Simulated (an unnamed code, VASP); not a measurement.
# HC2F (H-CC-F chair, 1 layer): VASP beside the unnamed code

Wanted: the spread between two codes on one cell, functional and k mesh. Of the first pair: The structure shown is the start of the unnamed-code relaxation below; VASP solves that cell, so the two are compared at the walk's first step.

Method: plane waves, with VASP 6.6.1 beside it; PBE, in the unnamed code.

## (1) Starting point

The cell holds 4 atoms: 1 F, 2 C and 1 H. Its edges and angles: a = 2.508 Å, b = 2.508 Å, c = 17.907 Å, α = 90.0°, β = 90.0°, γ = 120.0°. Vacuum lies along c.

## (2) the unnamed code: relaxation, PBE

The unnamed code runs on its default PAW (the set named soft_2) files.

The two programs are compared at the cell with which this relaxation starts, whose forces are those of its first step.

File input.yaml:

```yaml
crystal:
  lattice:
    - [2.508, 0.0, 0.0]
    - [-1.254, 2.1719917127, 0.0]
    - [0.0, 0.0, 17.9066666667]
  atoms:
    - { symbol: F, position: [0.6666666667, 0.3333333333, 0.4188384214] }
    - { symbol: C, position: [0.6666666667, 0.3333333333, 0.4931124348] }
    - { symbol: C, position: [0.3333333333, 0.6666666667, 0.5214072971] }
    - { symbol: H, position: [0.3333333333, 0.6666666667, 0.5811615786] }
kpoints:
  mp_grid: { grid: [12, 12, 1] }
hamiltonian:
  xc: pbe
scf:
  occupations: { method: fermi_dirac, width: 0.05 }
  convergence: { dr2_threshold: 1.0e-08 }
efield:
  axis: 3
  dipole_correction: true
  ramp_position: 0.97
  ramp_width: 0.04
relax:
  f_tol: 0.01
  cell: { fix: [c, alpha, beta] }
output:
  write_potential: true
  write_density: true
  volumetric_format: npy
```

Run with:

```sh
$ dft run input.yaml --threads 2 --pin off --max-ram 4096MiB --backend cpu --events-out ev --progress --plain --runs-dir out
```

Numbers of over 12 decimals in the logs are rounded to 6 here.

What it wrote:

```text
Warning: relax.cell: scf.convergence.dr2_threshold = 1e-8 eV is looser than the 4e-10 eV advised for a relaxation that steers and ends on the stress (1e-10 eV for each atom of the cell: 4). What an SCF threshold leaves in a stress goes as its square root, and in the free energy as the threshold itself, and one threshold admits the most on a small cell: [figures from the program's tests cut] Set scf.convergence.dr2_threshold to 4e-10 eV or tighter. The threshold is an SCF's pass mark: one that does not reach it within its budget of iterations ends unconverged, or closes short of it on a stop that the run arms, and scf.convergence.dr2_threshold's page says what that costs each kind of run
Engine: dft, aarch64-unknown-linux-gnu
Pseudopotentials: kind: paw
Pseudopotential: F, paw, valence charge 7, recommended cutoff 420 eV (normal), F.paw
Pseudopotential: C, paw, valence charge 4, recommended cutoff 420 eV (normal), C.paw
Pseudopotential: H, paw, valence charge 1, recommended cutoff 420 eV (normal), H.paw
Functional definition: PBE
  parameter kappa = 0.804
  parameter beta = 0.066725
  exchange = pbe_x(kappa = kappa, mu = beta*pi^2/3)
  correlation = pbe_c(beta = beta)
Crystal: 4 atoms, lattice volume = 97.544 Å³
Basis set: ecut = 420 eV, 1889 PW (Γ), exchange–correlation on 36×36×240 points (8 copies of the dense FFT grid, shifted against one another)
Bands: 12, of which v1, the nominal top of the filled ones, is band 8 counted from 1 (7 counted from 0)
Symmetry: 6 space group operations
Space group: P3m1 (ITA 156), of the structure as read, at distance tolerance 4.6e-5 Å
k-points: 19 of 144 (time reversal used)
Non-local potential: F, projectors of the file, l = 0: 2, l = 1: 2, l = 2: 1
Non-local potential: C, projectors of the file, l = 0: 2, l = 1: 2, l = 2: 1
Non-local potential: H, projectors of the file, l = 0: 2, l = 1: 1
PAW form: soft (Blöchl's): semilocal exchange-correlation on the pseudo side does not see the compensation charge
PAW one-centre angular grid: F, 110 points (default); XC on 64 Gauss nodes
PAW one-centre angular grid: C, 110 points (default); XC on 64 Gauss nodes
PAW one-centre angular grid: H, 110 points (default); XC on 64 Gauss nodes
Initial density: superposition of atomic densities (neutral atoms: chi_scale 0, normalization atom), corrected by the library's trained network
Initial wavefunctions: pseudopotential atomic-orbital guess
Functional: x = pbe(κ = 0.804, μ = 0.219515), c = pbe(β = 0.066725)
SCF iter   1: F=—  HF=-1325.085628 eV  |F-HF|=—  |Δ(HF+E_count)|=         —  Δρ=5.38e-3  dr2=7.45e-2  ethr=1.77e-3  p=0.076 e·Å  D=1.41e-1 V/Å  ΔV_dip=-2.52 eV  dr2_dipole=2.59e-2  V_vac-E_F(+/−)=2.98/5.49 eV  ⟨swp⟩=6.3  Hψ=1574  notcnv=0
efield: sawtooth ramp at fractional position 0.9700 (set: `efield.ramp_position`, or a place that a band, a saddle search or an elastic batch's reference lends), width 0.0400; the density the first Hamiltonian is built on has a dipole p = 0.076 e·Å; the dipole correction subtracts the counter field D = 1.41e-1 V/Å, which shifts the + side's vacuum level by -2.52 eV against the − side's; the planar-averaged density in the ramp window peaks in size at 8.6e-5 e/Å³
preconditioner: auto → none  [insulator: Δε(μ)=2.864 eV  Ē_g=17.273 eV  σ=0.050 eV  W_gap=1.00  n_scr=10 (ndim 8)  ℏωp=15.0 eV  f_vac=0.696  D(μ)=0.00/eV (n_scr^D=0)  ε∞_Penn≈1.8]
SCF iter   2: F=—  HF=-1325.096815 eV  |F-HF|=—  |Δ(HF+E_count)|=   1.12e-2  Δρ=8.86e-3  dr2=1.39e-1  ethr=4.66e-4  p=0.159 e·Å  D=2.95e-1 V/Å  ΔV_dip=-5.29 eV  dr2_dipole=2.08e-2  V_vac-E_F(+/−)=1.91/7.19 eV  ⟨swp⟩=3.9  Hψ=681  notcnv=0
SCF iter   3: F=—  HF=-1325.066122 eV  |F-HF|=—  |Δ(HF+E_count)|=   3.07e-2  Δρ=2.84e-3  dr2=5.20e-3  ethr=4.66e-4  p=0.127 e·Å  D=2.36e-1 V/Å  ΔV_dip=-4.22 eV  dr2_dipole=2.70e-6  V_vac-E_F(+/−)=2.27/6.49 eV  ⟨swp⟩=3.3  Hψ=448  notcnv=0
SCF iter   4: F=—  HF=-1325.066653 eV  |F-HF|=—  |Δ(HF+E_count)|=   5.31e-4  Δρ=3.31e-4  dr2=8.43e-5  ethr=3.25e-5  p=0.138 e·Å  D=2.55e-1 V/Å  ΔV_dip=-4.58 eV  dr2_dipole=2.63e-6  V_vac-E_F(+/−)=2.01/6.59 eV  ⟨swp⟩=3.4  Hψ=569  notcnv=0
SCF iter   5: F=—  HF=-1325.066684 eV  |F-HF|=—  |Δ(HF+E_count)|=   3.12e-5  Δρ=1.38e-4  dr2=9.52e-6  ethr=5.27e-7  p=0.138 e·Å  D=2.57e-1 V/Å  ΔV_dip=-4.60 eV  dr2_dipole=5.63e-8  V_vac-E_F(+/−)=2.01/6.60 eV  ⟨swp⟩=2.2  Hψ=403  notcnv=0
SCF iter   6: F=—  HF=-1325.066698 eV  |F-HF|=—  |Δ(HF+E_count)|=   1.37e-5  Δρ=5.16e-5  dr2=2.18e-6  ethr=5.95e-8  p=0.138 e·Å  D=2.57e-1 V/Å  ΔV_dip=-4.59 eV  dr2_dipole=1.49e-8  V_vac-E_F(+/−)=2.01/6.60 eV  ⟨swp⟩=2.4  Hψ=410  notcnv=0
[...]
SCF iter   3: F=—  HF=-1325.189273 eV  |F-HF|=—  |Δ(HF+E_count)|=   5.09e-5  Δρ=1.58e-4  dr2=1.09e-5  ethr=1.25e-6  p=0.152 e·Å  D=2.68e-1 V/Å  ΔV_dip=-4.80 eV  dr2_dipole=3.96e-7  V_vac-E_F(+/−)=2.27/7.07 eV  ⟨swp⟩=2.4  Hψ=325  notcnv=0
SCF iter   4: F=—  HF=-1325.189336 eV  |F-HF|=—  |Δ(HF+E_count)|=   6.25e-5  Δρ=4.63e-5  dr2=6.70e-7  ethr=6.80e-8  p=0.152 e·Å  D=2.68e-1 V/Å  ΔV_dip=-4.80 eV  dr2_dipole=1.65e-8  V_vac-E_F(+/−)=2.27/7.07 eV  ⟨swp⟩=2.4  Hψ=324  notcnv=0
SCF iter   5: F=—  HF=-1325.189337 eV  |F-HF|=—  |Δ(HF+E_count)|=   1.27e-6  Δρ=1.17e-5  dr2=4.20e-8  ethr=4.19e-9  p=0.152 e·Å  D=2.68e-1 V/Å  ΔV_dip=-4.80 eV  dr2_dipole=3.56e-10  V_vac-E_F(+/−)=2.27/7.07 eV  ⟨swp⟩=2.5  Hψ=384  notcnv=0
SCF iter   6: F=-1325.189337 eV  HF=-1325.189337 eV  |F-HF|=5.28e-10  |Δ(HF+E_count)|=   2.05e-8  Δρ=3.01e-6  dr2=3.91e-9  ethr=6.25e-11  p=0.152 e·Å  D=2.68e-1 V/Å  ΔV_dip=-4.80 eV  dr2_dipole=2.91e-11  V_vac-E_F(+/−)=2.27/7.07 eV  ⟨swp⟩=9.1  Hψ=1455  notcnv=0
SCF 8 converged in 6 iterations: F = -1325.189337 eV  dr2 = 3.91e-9
relax step   8: F+E_penalty+E_count = -1325.18933700 eV  Δ(F+E_penalty+E_count) = +1.072e-4 eV  max|allowed force component| = 1.465e-4 eV/Å  Δτ_max = 0.0003 Å  P = +0.002 GPa  Ω = 102.684 Å³  energy of the carried Pulay correction = -5.502e-4 eV  fix = [c, alpha, beta]  reactions: c +0.003 GPa  (6 SCF iters, accepted)
iter 1 solved again at ethr=5.69e-7 eV; its pass at ethr=3.10e-3 eV (dr2=9.11e-5 eV) is discarded
SCF iter   1: F=—  HF=-1325.189898 eV  |F-HF|=—  |Δ(HF+E_count)|=         —  Δρ=2.28e-5  dr2=8.07e-8  ethr=5.69e-7  p=0.152 e·Å  D=2.68e-1 V/Å  ΔV_dip=-4.80 eV  dr2_dipole=1.47e-10  V_vac-E_F(+/−)=2.27/7.07 eV  ⟨swp⟩=3.8  Hψ=2257  notcnv=0
efield: sawtooth ramp at fractional position 0.9700 (set: `efield.ramp_position`, or a place that a band, a saddle search or an elastic batch's reference lends), width 0.0400; the density the first Hamiltonian is built on has a dipole p = 0.152 e·Å; the dipole correction subtracts the counter field D = 2.68e-1 V/Å, which shifts the + side's vacuum level by -4.80 eV against the − side's; the planar-averaged density in the ramp window peaks in size at 1.4e-5 e/Å³
eigensolver tolerance schedule: the retry pair's looser diagonalisation over-reported the residual by 1128.36 of it (diagonalisation noise at 0.26 of the residual, at the tolerance the schedule requests for it); recorded, not acted on — ethr = c·dr2/N_el stays at c = 1.0e-1
preconditioner: auto → none  [insulator: Δε(μ)=2.636 eV  Ē_g=16.202 eV  σ=0.050 eV  W_gap=1.00  n_scr=10 (ndim 8)  ℏωp=14.7 eV  f_vac=0.702  D(μ)=0.00/eV (n_scr^D=0)  ε∞_Penn≈1.8]
SCF iter   2: F=—  HF=-1325.189964 eV  |F-HF|=—  |Δ(HF+E_count)|=   6.52e-5  Δρ=1.00e-5  dr2=1.42e-8  ethr=5.04e-10  p=0.152 e·Å  D=2.68e-1 V/Å  ΔV_dip=-4.80 eV  dr2_dipole=7.67e-11  V_vac-E_F(+/−)=2.27/7.07 eV  ⟨swp⟩=3.3  Hψ=507  notcnv=0
SCF iter   3: F=-1325.189964 eV  HF=-1325.189964 eV  |F-HF|=1.69e-9  |Δ(HF+E_count)|=   2.63e-8  Δρ=2.73e-6  dr2=4.22e-9  ethr=6.25e-11  p=0.152 e·Å  D=2.68e-1 V/Å  ΔV_dip=-4.80 eV  dr2_dipole=4.94e-10  V_vac-E_F(+/−)=2.27/7.07 eV  ⟨swp⟩=12.0  Hψ=1791  notcnv=0
SCF 9 converged in 3 iterations: F = -1325.189964 eV  dr2 = 4.22e-9
relax step   9: F+E_penalty+E_count = -1325.18996367 eV  Δ(F+E_penalty+E_count) = -6.267e-4 eV  max|allowed force component| = 4.418e-4 eV/Å  Δτ_max = 0.0000 Å  P = +0.006 GPa  Ω = 102.684 Å³  fix = [c, alpha, beta]  reactions: c +0.002 GPa  stress off target by 7.47e-3 GPa on what of the cell is left free  SCF on the basis re-selected at this cell (its energy is not comparable with the rows above)  (3 SCF iters)
basis re-selected at this cell: Δ(F+E_penalty+E_count) = -6.267e-4 eV, ΔP = +0.004 GPa vs the last step (what re-selecting the basis moved, of the pressure what is left beyond the Pulay correction that the steps carried, after the strain that the cell walked since its last selection, with what the two solves' SCF thresholds leave and, on support functions, any second-order correction that the steps lacked; it is no m [...]
WARN: The output density's exchange-correlation potential varies sharply where the density is thin. Do not read a vacuum level from v_tot or v_xc, or from such a field of the output density. On a cell that repeats whose density bears no net charge and no dipole along the vacuum's axis use v_es (v_loc + v_h of the components); under efield.dipole_correction with no amplitude use v_es + v_field, which holds any externa [...]
SCF converged after 3 iterations
Free energy (F): -1325.189964 eV
Harris-Foulkes:  -1325.189964 eV  (|F-HF|=1.69e-9)
Internal energy: -1325.189964 eV  (E = F + TS)
E sigma→0 (E₀):  -1325.189964 eV
Fermi energy:    -1.643034 eV
Dipole field:    D = 0.267936 V/Å  (p = 0.152045 e·Å, saw-weighted, corrected)
Work function:   Φ+ = 2.2748 eV   Φ− = 7.0725 eV
Levels:          The Fermi level and band energies are counted from a zero that moves with the ramp; work functions are not
--- Per-component energies (eV) ---
  E_band       = -186.177389
  E_kinetic    = 401.097852
  E_local      = -8523.809916  (includes V_loc(G=0)·N_el)
  E_nonlocal   = 128.146060
  E_hartree    = 4059.616547
  E_xc         = -184.527798
  E_vxc        = -232.569222  (∫ρ·V_xc dr)
  E_paw        = -399.178717  (= ΣΔE_a)
  E_vpaw       = -79.646634  (= ΣTr[D̂ρ^β])
  E_aug_tail   = 0.000669  (compensation charges beyond the density's cutoff)
  E_efield     = 0.020369  (sawtooth field / dipole correction)
  E_vefield    = 1.369653  (∫n·V_field dr)
  E_ewald      = 3193.444969
  E_smearing   = -0.000000  (= −TS)
  E_closure    = 0.000000  (closes the sum)
  Σ components = -1325.189964   (vs F -1325.189964, Δ=0.00e0)
--- Forces (eV/Å), atoms counted from 1 ---
  atom   1  F      0.00000000    -0.00000000    -0.00000751
  atom   2  C      0.00000000     0.00000000    -0.00026305
  atom   3  C      0.00000000    -0.00000000     0.00045250
  atom   4  H      0.00000000     0.00000000    -0.00013935
  max |Σ_I F_I| component: 4.26e-5 eV/Å
--- Stress (GPa, compression-positive) ---
        0.007471       0.000000      -0.000000
        0.000000       0.007471       0.000000
       -0.000000       0.000000       0.002059
  P = ⅓ Tr σ = 0.0057 GPa (0.057 kbar)
--- Band table (eV; the first three rows and the last of 19) ---
  k-point 0: bands = [... 4 lower, -6.0728, -6.0728, -2.9777, -2.9777, -0.3412, 1.4244, 2.9819, 4.5320]
  k-point 1: bands = [... 4 lower, -6.4139, -6.2089, -3.4943, -3.1715, -0.1372, 1.6445, 3.2337, 4.5733]
  k-point 2: bands = [... 4 lower, -7.1580, -6.5810, -4.5041, -3.5852, 0.4363, 2.2645, 3.7057, 4.5805]
  k-point 18: bands = [... 4 lower, -9.0436, -8.8899, -6.3010, -5.4200, 5.1024, 5.4856, 7.0591, 9.1369]
--- Relaxed structure (7 steps of the walk, 6 accepted, 2 SCFs on fresh bases) ---
  F+E_penalty+E_count = -1325.18996367 eV   max|allowed force component| = 4.418e-4 eV/Å   (the final SCF, on the basis selected at the relaxed cell)
  cell:  # Å, volume = 102.6839 Å³
    - [2.573229, 0, 0]
    - [-1.286614, 2.228482, 0]
    - [0, 0, 17.9066666667]
  atoms:
    - { symbol: F, position: [0.666667, 0.333333, 0.417364] }
    - { symbol: C, position: [0.666667, 0.333333, 0.494102] }
    - { symbol: C, position: [0.333333, 0.666667, 0.520669] }
    - { symbol: H, position: [0.333333, 0.666667, 0.582384] }
```

Elapsed: 10 s, on 2 threads of Arm Neoverse V2, shared host; peak memory 0.35 GiB.

Reading the cycles: dr2 is the Hartree energy of the density residual (eV), the measure of convergence; HF is the Harris–Foulkes estimate of the energy, which meets the free energy F at convergence.

(Continued in part 2 of 2.)

[Lines on the potential files, build, host, timing and source positions are cut from VASP's logs without a mark.]

[Logs are printed without paths, hosts, clocks, repeated set-up lines and the standing remarks that a program may print on its own settings, such as how far it seeks lower states.]

[Hosts, paths, dates, database ids (printed as entryN), source tags and the programs' standing remarks are cut or masked in the printed files.]

[VASP runs that did not converge can be left out without a line of their own.]
